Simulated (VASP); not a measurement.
VASP runs on HfN (rock salt) share one base input (PBE GGA, plane waves, VASP's PBE PAW potentials (set 64)) and change the settings named in each case.

File POSCAR:
```
HfN
1
    0.0000000000     2.2751530000     2.2109660000
    2.2292200000     0.0000000000     2.2109660000
    2.2292200000     2.2751530000     0.0000000000
Hf N
1 1
Direct
  0.0000000000   0.0000000000   0.0000000000
  0.4955090000   0.5044910000   0.5044910000
```

KPOINTS:
```
Automatic
0
Gamma
  13 13 13
```

**INCAR**
```
SYSTEM = HfN
PREC = Accurate
ENCUT = 520
EDIFF = 1E-6
NELM = 100
ALGO = Normal
LREAL = .FALSE.
LASPH = .TRUE.
ISMEAR = 1
SIGMA = 0.1
GGA = PE
LMAXMIX = 6
LWAVE = .FALSE.
LCHARG = .FALSE.
ISIF = 2
```

POTCAR, in this order: Hf_pv N (PBE.64 set). Program: vasp_std.

```csv
change,E(σ→0) (eV/atom),largest force (eV/Å),−TS (eV)
base run,-10.8530,0.280,0.0000
"ISMEAR = 0, NELECT = 14.5, SIGMA = 0.05",-12.9193,0.263,-0.0007
"ISMEAR = 0, NELECT = 14.9, SIGMA = 0.05",(withheld),(withheld),-0.0004
"ISMEAR = 0, NELECT = 14.98, SIGMA = 0.05",-10.9398,0.281,-0.0009
"ISMEAR = 0, NELECT = 15.02, SIGMA = 0.05",(withheld),(withheld),-0.0008
"ISMEAR = 0, NELECT = 15.1, SIGMA = 0.05",-10.4154,0.269,-0.0013
"ISMEAR = 0, NELECT = 15.5, SIGMA = 0.05",-8.6126,0.250,-0.0005
```

Problem. What belongs in the gaps?

Solution. 
- ISMEAR = 0, NELECT = 15.02, SIGMA = 0.05, E(σ→0) (eV/atom): -10.7660
- ISMEAR = 0, NELECT = 15.02, SIGMA = 0.05, largest force (eV/Å): 0.279
- ISMEAR = 0, NELECT = 14.9, SIGMA = 0.05, E(σ→0) (eV/atom): -11.2848
- ISMEAR = 0, NELECT = 14.9, SIGMA = 0.05, largest force (eV/Å): 0.276

Charged cells carry a uniform compensating background. Their total energies depend on the chosen zero of the potential, so the change with electron count is no ionisation energy or electron affinity. The small −TS values scatter with the k-mesh at this narrow smearing. Unless said otherwise, spin-orbit coupling is left out, though it shifts the bands of the heavy elements here.

Left out are runs that ran out of time, are held back, or changed the cell or the kind of run, fixed moments of cells without a moment, rows past the twelfth, gaps on odd meshes, pressures of charged cells and columns that move by less than the noise.

The compound is HfN in the rock salt structure. The cell was not relaxed at this level, it is distorted from the ideal structure. The electron count is odd and the run is not spin-polarised, which forces a metal.
